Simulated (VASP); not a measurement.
Consider the following.

```yaml
crystal:
  lattice:
    - [3.30084, 0.00000, 0.00000]
    - [-1.65042, 2.85861, 0.00000]
    - [0.00000, 0.00000, 3.86250]
  atoms:
    - { symbol: Y, position: [0.00000, 0.00000, 0.00000] }
    - { symbol: B, position: [0.33333, 0.66667, 0.50000] }
    - { symbol: B, position: [0.66667, 0.33333, 0.50000] }
```

Level of theory: PBE GGA, VASP's PBE PAW potentials (set 64) (plane waves; VASP). Numerical set-up: 520 eV cut-off, 8×8×6 Γ-centred mesh, first-order Methfessel-Paxton smearing of 0.10 eV, potentials Y_sv B.

**Question.** Give the stress tensor in GPa (positive for a compressed cell).

**Answer.** 
```
-1.19   0.00   0.00
 0.00  -1.19   0.00
 0.00   0.00  -0.44
```
The pressure is its mean diagonal, -0.94 GPa.

The structure comes from a computed database's YB2 entry (P6/mmm); how it stands against other phases isn't given here. The cell was not relaxed at this level. The electron count is odd and the run is not spin-polarised, which forces a metal.
